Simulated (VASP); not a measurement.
# BiN in VASP: relaxation of cell and atoms with RPBE

Aim: the relaxation of cell and atoms of BiN with RPBE.

Program: VASP 6.6.1. These are calculated values, not measurements. Logs are shortened: lines on timing, memory, paths and dates and some standing lists are left out, and cuts for length are marked.

## Step 1: The cell of the first run

The typed cell holds 2 atoms: a = 3.665 Å, b = 3.665 Å, c = 3.665 Å, α = 60.00°, β = 60.00°, γ = 60.00°.

## Step 2: Relaxation of cell and atoms, RPBE

Input file INCAR:

```
SYSTEM = BiN
PREC = Accurate ; ENCUT = 600
EDIFF = 1E-6 ; ISMEAR = 0
SIGMA = 0.02 ; LREAL = .False.
LASPH = .True. ; NELM = 80
ALGO = Normal ; ISIF = 3
LWAVE = .False. ; LCHARG = .False.
GGA = RP ; IBRION = 2
NSW = 100 ; EDIFFG = -0.005
```

Input file KPOINTS:

```
Automatic mesh
0
Gamma
  10 10 10
  0 0 0
```

Input file POSCAR:

```
BiN
1.0
    1.8325923561      1.0580491441      2.9924281400
   -1.8325923561      1.0580491441      2.9924281400
    0.0000000000     -2.1160939262      2.9924296823
Bi N
1 1
Direct
    0.5000000000      0.5000000000      0.5000000000
    0.0000000000      0.0000000000      0.0000000000
```

Potentials or basis: VASP PAW PBE potentials, release 64 (Bi_d, N).

The run is started by

```
$ cat potpaw_PBE.64/Bi_d/POTCAR potpaw_PBE.64/N/POTCAR > POTCAR
$ mpirun -np 1 vasp_std > vasp.out
```

OUTCAR:

```text
SYSTEM = BiN
   PREC = Accurate
   ENCUT = 600
   EDIFF = 1E-6
   ISMEAR = 0
   LREAL = .False.
   LASPH = .True.
   NELM = 80
   ISIF = 3
   GGA = RP
   IBRION = 2
   NSW = 100
   EDIFFG = -0.005

 ion  position               nearest neighbor table
   1  0.500  0.500  0.500-   2 2.59   2 2.59   2 2.59   2 2.59   2 2.59   2 2.59
   2  0.000  0.000  0.000-   1 2.59   1 2.59   1 2.59   1 2.59   1 2.59   1 2.59

  LATTYP: Found a trigonal (rhomboedric) cell.
 ALAT       =     3.6650360036
 COS(alpha) =     0.4999594243

  Lattice vectors:

 A1 = (   1.8325923561,   1.0580491441,   2.9924281400)
 A2 = (  -1.8325923561,   1.0580491441,   2.9924281400)
 A3 = (   0.0000000000,  -2.1160939262,   2.9924296823)

Analysis of symmetry for initial positions (statically):
=====================================================================
 Subroutine PRICEL returns:
 Original cell was already a primitive cell.

 Routine SETGRP: Setting up the symmetry group for a
 trigonal (rhombohedral) supercell.

 Subroutine GETGRP returns: Found 12 space group operations
 (whereof 12 operations were pure point group operations)
 out of a pool of 12 trial point group operations.

The static configuration has the point symmetry D_3d.

Analysis of symmetry for dynamics (positions and initial velocities):
=====================================================================
 Subroutine PRICEL returns:
 Original cell was already a primitive cell.

 Routine SETGRP: Setting up the symmetry group for a
 trigonal (rhombohedral) supercell.

 Subroutine GETGRP returns: Found 12 space group operations
 (whereof 12 operations were pure point group operations)
 out of a pool of 12 trial point group operations.

The dynamic configuration has the point symmetry D_3d.

 Subroutine INISYM returns: Found 12 space group operations
 (whereof 12 operations are pure point group operations),
 and found     1 'primitive' translations

----------------------------------------------------------------------------------------

                                     Primitive cell

  volume of cell :      34.8134

  direct lattice vectors                    reciprocal lattice vectors
     1.832592356  1.058049144  2.992428140     0.272837545  0.157522884  0.111392164
    -1.832592356  1.058049144  2.992428140    -0.272837545  0.157522884  0.111392164
     0.000000000 -2.116093926  2.992429682     0.000000000 -0.315045606  0.111392394

  length of vectors
     3.665036004  3.665036004  3.665036004     0.334158644  0.334158644  0.334158644

  position of ions in fractional coordinates (direct lattice)
     0.500000000  0.500000000  0.500000000
     0.000000000  0.000000000  0.000000000

  ion indices of the primitive-cell ions
   primitive index   ion index
                 1           1
                 2           2

----------------------------------------------------------------------------------------

 KPOINTS: Automatic mesh

Automatic generation of k-mesh.
 Grid dimensions read from file:
 generate k-points for:   10   10   10

 Generating k-lattice:

  Cartesian coordinates                     Fractional coordinates (reciprocal lattice)
     0.027283755  0.015752288  0.011139216     0.100000000  0.000000000  0.000000000
    -0.027283755  0.015752288  0.011139216     0.000000000  0.100000000  0.000000000
     0.000000000 -0.031504561  0.011139239     0.000000000  0.000000000  0.100000000

  Length of vectors
     0.033415864  0.033415864  0.033415864

  Shift w.r.t. Gamma in fractional coordinates (k-lattice)
     0.000000000  0.000000000  0.000000000

 Subroutine IBZKPT returns following result:
 ===========================================

 Found    116 irreducible k-points:

 Following reciprocal coordinates:
            Coordinates               Weight
  0.000000  0.000000  0.000000      1.000000
  0.100000  0.000000  0.000000      6.000000
  0.200000  0.000000  0.000000      6.000000
  0.300000  0.000000  0.000000      6.000000
  0.400000  0.000000 -0.000000      6.000000
  0.500000  0.000000  0.000000      3.000000
[... 16 lines left out ...]
  0.300000  0.300000  0.000000      6.000000
  0.400000  0.300000  0.000000     12.000000
 [... further k-points ...]
   k-points           NKPTS =    116   k-points in BZ     NKDIM =    116   number of bands    NBANDS=     14
   number of dos      NEDOS =    301   number of ions     NIONS =      2
   total plane-waves  NPLWV =  27000
   dimension x,y,z NGX =    30 NGY =   30 NGZ =   30
   dimension x,y,z NGXF=    60 NGYF=   60 NGZF=   60
   ions per type =               1   1
   NGX,Y,Z   is equivalent  to a cutoff of  13.61, 13.61, 13.61 a.u.
   NGXF,Y,Z  is equivalent  to a cutoff of  27.22, 27.22, 27.22 a.u.
 SYSTEM =  BiN
   PREC   = accura    normal or accurate (medium, high low for compatibility)
   ISTART =      0    job   : 0-new  1-cont  2-samecut
   ICHARG =      2    charge: 1-file 2-atom 10-const
   ISPIN  =      1    spin polarized calculation?
   LNONCOLLINEAR =      F non collinear calculations
   LSORBIT =      F    spin-orbit coupling
   LASPH  =      T    aspherical Exc in radial PAW
   ENCUT  =  600.0 eV  44.10 Ry    6.64 a.u.   7.32  7.32  7.32*2*pi/ulx,y,z
   NELM   =     80;   NELMIN=  2; NELMDL= -5     # of ELM steps
   EDIFF  = 0.1E-05   stopping-criterion for ELM
   LREAL  =      F    real-space projection
   EDIFFG = -.5E-02   stopping-criterion for IOM
   NSW    =    100    number of steps for IOM
   IBRION =      2    ionic relax: 0-MD 1-quasi-New 2-CG
   NFREE  =      1    steps in history (QN), initial steepest desc. (CG)
   ISIF   =      3    stress and relaxation
   ISYM   =      2    0-nonsym 1-usesym 2-fastsym
   POTIM  = 0.5000    time-step for ionic-motion
   TEBEG  =    0.0;   TEEND  =   0.0 temperature during run
   PSTRESS=    0.0 pullay stress
   NELECT =      20.0000    total number of electrons
   NUPDOWN=      -1.0000    fix difference up-down
   EMIN   =  10.00;   EMAX   =-10.00  energy-range for DOS
   EFERMI =   0.00;   METHOD = LEGACY
   ISMEAR =     0;   SIGMA  =   0.02  broadening in eV -4-tet -1-fermi 0-gaus
   EFERMI_NEDOS =   21; number of points for ismear=-14 and -15
   IALGO  =     38    algorithm
   IMIX   =      4    mixing-type and parameters
     AMIX     =   0.40;   BMIX     =  1.00
     AMIX_MAG =   1.60;   BMIX_MAG =  1.00
  volume/ion in A,a.u.               =      17.41       117.47
  Fermi-wavevector in a.u.,A,eV,Ry     =   1.360931  2.571787 25.199802  1.852133
  Thomas-Fermi vector in A             =   2.487551
   LORBIT       =      0    0 simple, 1 ext, 2 COOP (PROOUT), +10 PAW based schemes
   GGA     = RP    functional components
   LHFCALC =     F    Hartree Fock is set to
   AEXX    =    0.0000 exact exchange contribution
   IVDW    =     0    specifies the selected vdW correction
   LEPSILON=     F    determine dielectric tensor
   LRPA    =     F    only Hartree local field effects (RPA)
 conjugate gradient relaxation of ions
 non-spin polarized calculation
 Gauss-broadening in eV      SIGMA  =   0.02
  energy-cutoff  :      600.00
  volume of cell :       34.81
 maximum number of plane-waves:      1211
 NGX is ok and might be reduce to    30
   NGX = 15   NGY = 15   NGZ = 15

 number of electron      19.9999998 magnetization

 Free energy of the ion-electron system (eV)
  ---------------------------------------------------
  ext. energy  EPLUGINS =         0.00000000
  ---------------------------------------------------
  free energy    TOTEN  =        -9.87540447 eV

  energy without entropy =       -9.87540447  energy(sigma->0) =       -9.87540447

 E-fermi :   8.5178     XC(G=0): -10.9968

 val. band max:        8.4366407646   @ k =  -0.4000   0.1000  -0.0000
 cond. band min:       8.5985348828   @ k =   0.5000   0.4000   0.4000
 fundamental gap:      0.1618941181
 Fermi energy:         8.5178382219

 k-point     1 :       0.0000    0.0000    0.0000
  band No.  band energies     occupation
      1     -14.6354      2.00000
      2     -14.6354      2.00000
      3     -14.6354      2.00000
      4     -14.5499      2.00000
      5     -14.5499      2.00000
      6      -7.5973      2.00000
      7       1.0612      2.00000
      8       6.4800      2.00000
      9       6.4800      2.00000
     10       6.4805      2.00000
     11      14.5998      0.00000
     12      14.5998      0.00000
     13      14.5999      0.00000
     14      17.6340      0.00000

 k-point     2 :       0.1000    0.0000    0.0000
  band No.  band energies     occupation
      1     -14.6345      2.00000
      2     -14.6302      2.00000
      3     -14.6302      2.00000
      4     -14.5511      2.00000
      5     -14.5511      2.00000
      6      -7.4582      2.00000
      7       0.7474      2.00000
      8       6.5171      2.00000
      9       6.5176      2.00000
     10       6.6600      2.00000
     11      13.4617      0.00000
     12      14.1115      0.00000
     13      14.1116      0.00000
     14      16.7547      0.00000

 k-point     3 :       0.2000    0.0000    0.0000
  band No.  band energies     occupation
      1     -14.6323      2.00000
      2     -14.6202      2.00000
      3     -14.6202      2.00000
      4     -14.5509      2.00000
      5     -14.5509      2.00000
      6      -7.0492      2.00000
      7      -0.0659      2.00000
      8       6.6260      2.00000
      9       6.6264      2.00000
     10       7.0551      2.00000
     11      11.6529      0.00000
     12      13.0912      0.00000
     13      13.0913      0.00000
     14      16.4689      0.00000
[... 324 lines left out ...]
 k-point    23 :       0.3000    0.3000    0.0000
  band No.  band energies     occupation
      1     -14.6672      2.00000
      2     -14.6295      2.00000
      3     -14.5632      2.00000
      4     -14.5632      2.00000
      5     -14.5194      2.00000
      6      -6.0285      2.00000
      7      -0.5167      2.00000
      8       5.3073      2.00000
      9       5.3077      2.00000
     10       5.6078      2.00000
     11      11.4670      0.00000
     12      13.9357      0.00000
     13      13.9358      0.00000
     14      13.9635      0.00000

 k-point    24 :       0.4000    0.3000    0.0000
  band No.  band energies     occupation
      1     -14.6680      2.00000
      2     -14.6454      2.00000
      3     -14.5531      2.00000
      4     -14.5511      2.00000
      5     -14.5129      2.00000
      6      -5.4980      2.00000
      7      -0.8547      2.00000
      8       4.2943      2.00000
      9       5.1750      2.00000
     10       5.3550      2.00000
     11      11.9742      0.00000
     12      13.1300      0.00000
     13      13.8151      0.00000
     14      14.8062      0.00000

 [... further k-points ...]

------------------------ aborting loop because EDIFF is reached ----------------------------------------

  FORCE on cell =-STRESS in cart. coord.  units (eV):
  Direction    XX          YY          ZZ          XY          YZ          ZX
  --------------------------------------------------------------------------------------
  -------------------------------------------------------------------------------------
  Total        0.0069160      0.0069160      0.0084881      0.0000000      0.0000000      0.0000000
  in kB        0.3182860      0.3182860      0.3906378      0.0000000      0.0000000      0.0000000
  external PRESSURE =       0.3424033 kB  Pullay stress =       0.0000000 kB

 VOLUME and BASIS-vectors are now :
 -----------------------------------------------------------------------------
  energy-cutoff  :      600.00
  volume of cell :       34.81
      direct lattice vectors                 reciprocal lattice vectors
     1.832592356  1.058049144  2.992428140     0.272837545  0.157522884  0.111392164
    -1.832592356  1.058049144  2.992428140    -0.272837545  0.157522884  0.111392164
     0.000000000 -2.116093926  2.992429682     0.000000000 -0.315045606  0.111392394

 POSITION                                       TOTAL-FORCE (eV/Angst)
 -----------------------------------------------------------------------------------
      0.00000      0.00000      4.48864         0.000000     -0.000000      0.000000
      0.00000      0.00000      0.00000         0.000000      0.000000     -0.000000
 -----------------------------------------------------------------------------------
    total drift:                               -0.000000      0.000000      0.000000

  FREE ENERGIE OF THE ION-ELECTRON SYSTEM (eV)
  ---------------------------------------------------
  free  energy   TOTEN  =        -9.8754044652 eV

  energy  without entropy=       -9.8754044652  energy(sigma->0) =       -9.87540447

 reached required accuracy - stopping structural energy minimisation
```

It took 62 s on 1 thread of Intel Xeon Platinum 8488C (Sapphire Rapids), shared host; peak memory 0.22 GiB.

What came out:

* Free energy: -9.8754 eV
* Pressure after relaxing: 0.0 GPa
* Band gap on the k mesh: 0.16 eV

Final structure:
```
CELL_PARAMETERS angstrom
1.83259 1.05805 2.99243
-1.83259 1.05805 2.99243
0.00000 -2.11609 2.99243
ATOMIC_POSITIONS crystal
Bi 0.50000 0.50000 0.50000
N 0.00000 0.00000 0.00000
```

Caveat: the relaxation stopped at its first step, so nothing moved; the PAW data sets were made with another functional, which shifts forces and pressure a little; spin-orbit coupling is left out, which moves the levels of the heavy elements. A k mesh can miss the band edges.
